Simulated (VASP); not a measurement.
# How strain moves the gap of CdS (Hawleyite), part 2 of 4

Aim: follow the gap and pressure of CdS (Hawleyite) through compression, expansion and shear. All runs use LDA. The start is a cell from a database of measured crystal structures.

VASP 6.6.1; LDA; plane waves and PAW (Cd, S).

Still holding for the runs below: Spin-orbit coupling is off here; it would split degenerate levels.

So far, least gap on mesh and path (eV): step 3 (bands, cell as listed) 0.890.

## 4. Bands, volume times 1.04

The cell is expanded evenly, with fractional positions held.

File INCAR:

```
SYSTEM = CdS
PREC = Accurate
ENCUT = 400
EDIFF = 1E-06
NELM = 100
ISMEAR = -1
SIGMA = 0.05
LREAL = .FALSE.
ALGO = Normal
GGA = CA
NBANDS = 21
LORBIT = 11
LWAVE = .FALSE.
LCHARG = .FALSE.
KPAR = 2
```

File POSCAR:

```
CdS
1.0
    0.0000000000      2.9548794012      2.9548794012
    2.9548794012      0.0000000000      2.9548794012
    2.9548794012      2.9548794012      0.0000000000
Cd S
1 1
Direct
    0.0000000000      0.0000000000      0.0000000000
    0.2500000000      0.2500000000      0.2500000000
```

File KPOINTS:

```
Automatic mesh
0
Gamma
7 7 7
0 0 0
```

File KPOINTS_OPT:

```
Line mode
16
Line-mode
Reciprocal
  0.00000000   0.00000000   0.00000000 GAMMA
  0.50000000   0.00000000   0.50000000 X

  0.50000000   0.00000000   0.50000000 X
  0.50000000   0.25000000   0.75000000 W

  0.50000000   0.25000000   0.75000000 W
  0.37500000   0.37500000   0.75000000 K

  0.37500000   0.37500000   0.75000000 K
  0.00000000   0.00000000   0.00000000 GAMMA

  0.00000000   0.00000000   0.00000000 GAMMA
  0.50000000   0.50000000   0.50000000 L

  0.50000000   0.50000000   0.50000000 L
  0.62500000   0.25000000   0.62500000 U

  0.62500000   0.25000000   0.62500000 U
  0.50000000   0.25000000   0.75000000 W

  0.50000000   0.25000000   0.75000000 W
  0.50000000   0.50000000   0.50000000 L

  0.50000000   0.50000000   0.50000000 L
  0.37500000   0.37500000   0.75000000 K

  0.62500000   0.25000000   0.62500000 U
  0.50000000   0.00000000   0.50000000 X
```

Potentials, in the order of the species: Cd and S (LDA family, release 64).

Started as:

```
> mpirun -np 2 vasp_std
```

Log:

```text
[... set-up lines as in an earlier step ...]
 entering main loop
       N       E                     dE             d eps       ncg     rms          rms(c)
DAV:   1     0.959031307117E+02    0.95903E+02   -0.74485E+03   888   0.627E+02
DAV:   2    -0.371285377914E+01   -0.99616E+02   -0.93108E+02   955   0.192E+02
DAV:   3    -0.785342399405E+01   -0.41406E+01   -0.41156E+01  1001   0.398E+01
DAV:   4    -0.787708611811E+01   -0.23662E-01   -0.23658E-01   986   0.297E+00
DAV:   5    -0.787730731168E+01   -0.22119E-03   -0.22119E-03   993   0.268E-01    0.744E+00
DAV:   6    -0.738875747076E+01    0.48855E+00   -0.47873E-01  1105   0.857E+00    0.606E+00
DAV:   7    -0.736354352299E+01    0.25214E-01   -0.12599E-01   995   0.201E+00    0.288E+00
DAV:   8    -0.735750406072E+01    0.60395E-02   -0.12558E-02   925   0.105E+00    0.208E-01
DAV:   9    -0.735710216979E+01    0.40189E-03   -0.10899E-03  1064   0.414E-01    0.782E-02
DAV:  10    -0.735710606213E+01   -0.38923E-05   -0.11479E-04   973   0.101E-01    0.586E-02
DAV:  11    -0.735711326732E+01   -0.72052E-05   -0.31612E-05   960   0.301E-02    0.168E-02
DAV:  12    -0.735711142858E+01    0.18387E-05   -0.29904E-06   984   0.148E-02    0.570E-03
DAV:  13    -0.735711149574E+01   -0.67160E-07   -0.67169E-07   598   0.442E-03
   1 F= -.73571115E+01 E0= -.73571097E+01  d E =-.352345E-05
 Start KPOINTS_OPT (optional k-point list driver)
k-point batch [1-20\160]
       N       E                     dE             ncg
DAV:   1     0.247325077433E+03   -0.61931E+04      896
DAV:   2    -0.175670274993E+04   -0.20040E+04      965
DAV:   3    -0.183908235188E+04   -0.82380E+02     1018
DAV:   4    -0.183951138915E+04   -0.42904E+00      948
DAV:   5    -0.183951513066E+04   -0.37415E-02     1035
DAV:   6    -0.183951517820E+04   -0.47542E-04      983
DAV:   7    -0.183951517890E+04   -0.70076E-06      939
[...]
k-point batch [141-160\160]
       N       E                     dE             ncg
DAV:   1     0.124600674085E+03   -0.10906E+05      896
DAV:   2    -0.184371335096E+04   -0.19683E+04      981
DAV:   3    -0.192159171552E+04   -0.77878E+02     1000
DAV:   4    -0.192198945528E+04   -0.39774E+00      965
DAV:   5    -0.192199303302E+04   -0.35777E-02     1026
DAV:   6    -0.192199308053E+04   -0.47512E-04      992
DAV:   7    -0.192199308126E+04   -0.73062E-06      971
```

Elapsed: 22 s, on 2 MPI ranks of AMD EPYC 9R45, shared host; peak memory 0.26 GiB; 42 s of CPU time.

Parts of OUTCAR (step 4):

```text
  LATTYP: Found a face centered cubic cell.
 ALAT       =     5.9097588024

The static configuration has the point symmetry T_d .

 Found     20 irreducible k-points:

   ENCUT  =  400.0 eV  29.40 Ry    5.42 a.u.   6.81  6.81  6.81*2*pi/ulx,y,z

   NELECT =      18.0000    total number of electrons

 E-fermi :   1.2311

 k-point     1 :       0.0000    0.0000    0.0000
  band No.  band energies     occupation
    ...
      5      -6.4090      2.00000
      6      -6.4090      2.00000
      7       0.7947      1.99968
      8       0.7947      1.99968
      9       0.7947      1.99968
     10       1.5987      0.00128
     11       7.1574      0.00000
     12       7.1574      0.00000
     13       7.1574      0.00000
     14      11.6548      0.00000
    ...

 k-point     2 :       0.1429    0.0000    0.0000
  band No.  band energies     occupation
    ...
      5      -6.4096      2.00000
      6      -6.4096      2.00000
      7      -0.4767      2.00000
      8       0.6461      1.99998
      9       0.6461      1.99998
     10       2.6355      0.00000
     11       6.8241      0.00000
     12       7.3977      0.00000
     13       7.3977      0.00000
     14      11.4375      0.00000
    ...

  Total       -1.4416934     -1.4416934     -1.4416934      0.0000000     -0.0000000     -0.0000000
  in kB      -44.7645506    -44.7645506    -44.7645506      0.0000000     -0.0000000     -0.0000000
  external PRESSURE =     -44.7645506 kB  Pullay stress =       0.0000000 kB

  energy-cutoff  :      400.00
  volume of cell :       51.60
      direct lattice vectors                 reciprocal lattice vectors
     0.000000000  2.954879401  2.954879401    -0.169211644  0.169211644  0.169211644
     2.954879401  0.000000000  2.954879401     0.169211644 -0.169211644  0.169211644
     2.954879401  2.954879401  0.000000000     0.169211644  0.169211644 -0.169211644

 POSITION                                       TOTAL-FORCE (eV/Angst)
 -----------------------------------------------------------------------------------
      0.00000      0.00000      0.00000         0.000000      0.000000      0.000000
      1.47744      1.47744      1.47744        -0.000000     -0.000000     -0.000000
 -----------------------------------------------------------------------------------
    total drift:                                0.000000      0.000000      0.000000

  FREE ENERGIE OF THE ION-ELECTRON SYSTEM (eV)
  ---------------------------------------------------
  free  energy   TOTEN  =        -7.3571114957 eV

  energy  without entropy=       -7.3571079723  energy(sigma->0) =       -7.35710973

 total charge
# of ion       s       p       d       tot
------------------------------------------
    1        0.435   0.311   9.548  10.293
    2        1.326   2.355   0.000   3.681
--------------------------------------------------
tot          1.760   2.666   9.548  13.974

[... 4 parts as in an earlier step ...]

[... 6 further parts left out ...]
```

Numbers from this step:

```yaml
free_energy_toten: -7.357 eV
fermi_energy: 1.231 eV
pressure: -4.476 GPa
least_gap_on_mesh_and_path: 0.804 eV
least_direct_gap_on_mesh_and_path: 0.804 eV
```

The electronic bands at the labelled points (eV, zero at the valence-band top; v1 is the highest filled band, c1 the lowest empty one):

```tsv
point	v4	v3	v2	v1	c1	c2	c3	c4
Γ	-7.20	0.00	0.00	0.00	0.80	6.36	6.36	6.36
0.53 of the way	-7.16	-2.50	-1.07	-1.07	3.43	4.51	8.07	8.07
X	-6.79	-3.89	-1.79	-1.79	3.37	4.11	8.79	10.31
0.53 of the way	-6.69	-3.85	-2.01	-1.97	4.16	4.62	8.30	8.47
W	-6.62	-3.82	-2.17	-2.11	5.12	5.24	6.93	7.82
0.47 of the way	-6.65	-3.84	-2.35	-1.76	4.57	5.21	7.44	8.17
K	-6.67	-3.85	-2.44	-1.46	4.02	5.19	8.16	8.80
0.53 of the way	-7.16	-2.58	-1.18	-0.35	3.13	5.81	6.66	7.01
Γ	-7.20	0.00	0.00	0.00	0.80	6.36	6.36	6.36
0.53 of the way	-7.20	-2.67	-0.41	-0.41	2.54	6.09	6.87	6.87
L	-6.85	-4.29	-0.71	-0.71	2.72	6.83	6.83	7.10
0.47 of the way	-6.78	-4.10	-1.63	-0.97	3.69	5.82	7.35	7.45
U	-6.67	-3.85	-2.44	-1.46	4.02	5.19	8.16	8.80
0.47 of the way	-6.65	-3.84	-2.37	-1.70	4.45	5.20	7.57	8.24
W	-6.62	-3.82	-2.17	-2.11	5.12	5.24	6.93	7.82
0.53 of the way	-6.76	-4.04	-1.78	-1.11	3.96	5.69	6.98	7.97
L	-6.85	-4.29	-0.71	-0.71	2.72	6.83	6.83	7.10
0.53 of the way	-6.76	-4.05	-1.81	-1.04	3.85	5.70	7.37	7.62
K	-6.67	-3.85	-2.44	-1.46	4.02	5.19	8.16	8.80
jump to U	-6.67	-3.85	-2.44	-1.46	4.02	5.19	8.16	8.80
0.47 of the way	-6.74	-3.87	-2.09	-1.69	3.68	4.45	8.55	9.65
X	-6.79	-3.89	-1.79	-1.79	3.37	4.11	8.79	10.31
```

Of the projections kept (Cd, S), the largest for each band there; the rest of the weight can lie on other orbitals:

```tsv
point	v4	v3	v2	v1	c1	c2	c3	c4
Γ	Cd 1.00	S 0.80	S 0.80	S 0.80	Cd 0.56	Cd 0.99	Cd 0.99	Cd 0.99
X	Cd 0.93	Cd 0.54	S 0.79	S 0.79	Cd 0.77	Cd 0.72	S 0.81	Cd 0.53
W	Cd 0.93	S 0.51	S 0.78	S 0.71	Cd 0.51	S 0.59	Cd 0.74	Cd 0.52
K	Cd 0.93	S 0.51	S 0.73	S 0.78	Cd 0.73	S 0.54	S 0.74	Cd 0.61
Γ	Cd 1.00	S 0.80	S 0.80	S 0.80	Cd 0.56	Cd 0.99	Cd 0.99	Cd 0.99
L	Cd 0.95	S 0.59	S 0.79	S 0.79	Cd 0.69	Cd 0.90	Cd 0.90	S 0.80
```

The gap is 0.80 eV, direct at Γ. That is -0.09 eV from the cell as listed. The pressure is -4.48 GPa.

## 5. Bands, volume times 1.08

The cell is expanded evenly, with fractional positions held.

INCAR is that of step 4.

File POSCAR:

```
CdS
1.0
    0.0000000000      2.9922869091      2.9922869091
    2.9922869091      0.0000000000      2.9922869091
    2.9922869091      2.9922869091      0.0000000000
Cd S
1 1
Direct
    0.0000000000      0.0000000000      0.0000000000
    0.2500000000      0.2500000000      0.2500000000
```

KPOINTS is that of step 4.

KPOINTS_OPT is that of step 4.

Started as:

```
> mpirun -np 2 vasp_std
```

Log:

```text
[... set-up lines as in an earlier step ...]
 entering main loop
       N       E                     dE             d eps       ncg     rms          rms(c)
DAV:   1     0.955437589011E+02    0.95544E+02   -0.76199E+03   896   0.635E+02
DAV:   2    -0.372635435901E+01   -0.99270E+02   -0.92969E+02   948   0.191E+02
DAV:   3    -0.779991187568E+01   -0.40736E+01   -0.40498E+01  1030   0.398E+01
DAV:   4    -0.782235684568E+01   -0.22445E-01   -0.22442E-01   940   0.292E+00
DAV:   5    -0.782257772857E+01   -0.22088E-03   -0.22088E-03  1031   0.266E-01    0.687E+00
DAV:   6    -0.732766113538E+01    0.49492E+00   -0.49682E-01  1117   0.835E+00    0.568E+00
DAV:   7    -0.730315530818E+01    0.24506E-01   -0.11842E-01  1010   0.195E+00    0.275E+00
DAV:   8    -0.729658752159E+01    0.65678E-02   -0.11649E-02   930   0.977E-01    0.185E-01
DAV:   9    -0.729619644029E+01    0.39108E-03   -0.93212E-04  1059   0.369E-01    0.845E-02
DAV:  10    -0.729620714879E+01   -0.10708E-04   -0.11106E-04   965   0.931E-02    0.566E-02
DAV:  11    -0.729621256053E+01   -0.54117E-05   -0.25260E-05   960   0.279E-02    0.124E-02
DAV:  12    -0.729621147111E+01    0.10894E-05   -0.21464E-06   971   0.898E-03    0.445E-03
DAV:  13    -0.729621154308E+01   -0.71973E-07   -0.43973E-07   538   0.424E-03
   1 F= -.72962115E+01 E0= -.72962077E+01  d E =-.768263E-05
 Start KPOINTS_OPT (optional k-point list driver)
k-point batch [1-20\160]
       N       E                     dE             ncg
DAV:   1     0.183715317359E+03   -0.63416E+04      872
DAV:   2    -0.182951730275E+04   -0.20132E+04      958
DAV:   3    -0.191485113154E+04   -0.85334E+02     1023
DAV:   4    -0.191529978653E+04   -0.44865E+00      950
DAV:   5    -0.191530384231E+04   -0.40558E-02     1039
DAV:   6    -0.191530389659E+04   -0.54278E-04      971
DAV:   7    -0.191530389743E+04   -0.84555E-06      971
[...]
k-point batch [141-160\160]
       N       E                     dE             ncg
DAV:   1     0.983862318697E+02   -0.10752E+05      888
DAV:   2    -0.191433224220E+04   -0.20127E+04      960
DAV:   3    -0.199344735843E+04   -0.79115E+02     1023
DAV:   4    -0.199385734973E+04   -0.40999E+00      950
DAV:   5    -0.199386115447E+04   -0.38047E-02     1018
DAV:   6    -0.199386120841E+04   -0.53941E-04      974
DAV:   7    -0.199386120931E+04   -0.89802E-06     1055
```

The job ended after 23 s (2 MPI ranks; peak memory 0.28 GiB; 44 s of CPU time).

Parts of OUTCAR (step 5):

```text
   ENCUT  =  400.0 eV  29.40 Ry    5.42 a.u.   6.90  6.90  6.90*2*pi/ulx,y,z

   NELECT =      18.0000    total number of electrons

 E-fermi :   0.8864

 k-point     1 :       0.0000    0.0000    0.0000
  band No.  band energies     occupation
    ...
      5      -6.6426      2.00000
      6      -6.6426      2.00000
      7       0.4903      1.99927
      8       0.4903      1.99927
      9       0.4903      1.99927
     10       1.2105      0.00305
     11       6.8486      0.00000
     12       6.8486      0.00000
     13       6.8486      0.00000
     14      11.1417      0.00000
    ...

  Total       -2.0471718     -2.0471718     -2.0471718      0.0000000      0.0000000      0.0000000
  in kB      -61.2103952    -61.2103952    -61.2103952      0.0000000      0.0000000      0.0000000
  external PRESSURE =     -61.2103952 kB  Pullay stress =       0.0000000 kB

 POSITION                                       TOTAL-FORCE (eV/Angst)
 -----------------------------------------------------------------------------------
      0.00000      0.00000      0.00000         0.000000      0.000000     -0.000000
      1.49614      1.49614      1.49614        -0.000000     -0.000000      0.000000
 -----------------------------------------------------------------------------------
    total drift:                                0.000000      0.000000      0.000001

  FREE ENERGIE OF THE ION-ELECTRON SYSTEM (eV)
  ---------------------------------------------------
  free  energy   TOTEN  =        -7.2962115431 eV

  energy  without entropy=       -7.2962038604  energy(sigma->0) =       -7.29620770

[... 4 parts as in an earlier step ...]

[... 12 further parts left out ...]
```

This step gave:

- free energy (TOTEN): -7.296 eV
- Fermi energy: 0.8864 eV
- pressure: -6.121 GPa
- least gap on mesh and path: 0.7202 eV
- least direct gap on mesh and path: 0.7202 eV

Electronic bands along the path, in eV, zero at the valence-band top; v1 is the highest filled band, c1 the lowest empty one:

```tsv
point	v4	v3	v2	v1	c1	c2	c3	c4
Γ	-7.13	0.00	0.00	0.00	0.72	6.36	6.36	6.36
0.53 of the way	-7.09	-2.44	-0.99	-0.99	3.34	4.51	7.98	7.98
X	-6.75	-3.73	-1.67	-1.67	3.42	4.05	8.64	10.08
0.53 of the way	-6.67	-3.69	-1.87	-1.85	4.18	4.51	8.22	8.34
W	-6.61	-3.65	-2.01	-1.99	4.95	5.24	6.84	7.82
0.47 of the way	-6.63	-3.67	-2.20	-1.64	4.51	5.12	7.35	8.12
K	-6.65	-3.69	-2.28	-1.36	4.00	5.10	8.06	8.70
0.47 of the way	-7.06	-2.81	-1.36	-0.43	3.33	5.86	6.47	7.12
Γ	-7.13	0.00	0.00	0.00	0.72	6.36	6.36	6.36
0.47 of the way	-7.13	-2.23	-0.32	-0.32	2.33	5.95	6.80	6.80
L	-6.81	-4.07	-0.66	-0.66	2.66	6.82	6.82	6.98
0.53 of the way	-6.73	-3.85	-1.70	-0.97	3.76	5.68	7.25	7.57
U	-6.65	-3.69	-2.28	-1.36	4.00	5.10	8.06	8.70
0.53 of the way	-6.63	-3.67	-2.20	-1.64	4.51	5.12	7.35	8.12
W	-6.61	-3.65	-2.01	-1.99	4.95	5.24	6.84	7.82
0.47 of the way	-6.71	-3.80	-1.85	-1.14	4.08	5.58	6.81	8.14
L	-6.81	-4.07	-0.66	-0.66	2.66	6.82	6.82	6.98
0.47 of the way	-6.75	-3.90	-1.53	-0.91	3.60	5.81	7.23	7.41
K	-6.65	-3.69	-2.28	-1.36	4.00	5.10	8.06	8.70
jump to U	-6.65	-3.69	-2.28	-1.36	4.00	5.10	8.06	8.70
0.53 of the way	-6.72	-3.71	-1.89	-1.60	3.66	4.29	8.48	9.61
X	-6.75	-3.73	-1.67	-1.67	3.42	4.05	8.64	10.08
```

Of the projections kept (Cd, S), the largest for each band there; the rest of the weight can lie on other orbitals:

```tsv
point	v4	v3	v2	v1	c1	c2	c3	c4
Γ	Cd 1.00	S 0.81	S 0.81	S 0.81	Cd 0.58	Cd 0.99	Cd 0.98	Cd 0.98
X	Cd 0.94	Cd 0.53	S 0.80	S 0.80	Cd 0.77	Cd 0.70	S 0.81	Cd 0.53
W	Cd 0.93	S 0.51	S 0.80	S 0.73	Cd 0.51	S 0.59	Cd 0.74	Cd 0.50
K	Cd 0.94	S 0.51	S 0.75	S 0.80	Cd 0.71	S 0.55	S 0.74	Cd 0.61
Γ	Cd 1.00	S 0.81	S 0.81	S 0.81	Cd 0.58	Cd 0.98	Cd 0.99	Cd 0.98
L	Cd 0.96	S 0.59	S 0.80	S 0.80	Cd 0.69	Cd 0.89	Cd 0.89	S 0.80
```

The gap is 0.72 eV, direct at Γ. That is -0.17 eV from the cell as listed. The pressure is -6.12 GPa.

(Continued in part 3 of 4.)

[Lines on the potential files, build, host, timing and source positions are cut from VASP's logs without a mark.]

[Logs are printed without paths, hosts, clocks, repeated set-up lines and the standing remarks that a program may print on its own settings, such as how far it seeks lower states.]

[Hosts, paths, dates, database ids (printed as entryN), source tags and the programs' standing remarks are cut or masked in the printed files.]

[A measured line is paired with the nearest computed mode of its activity, which favours agreement.]

[In band tables of VASP the shares of atoms and orbitals are scaled to a sum of 1 inside the atoms' spheres.]
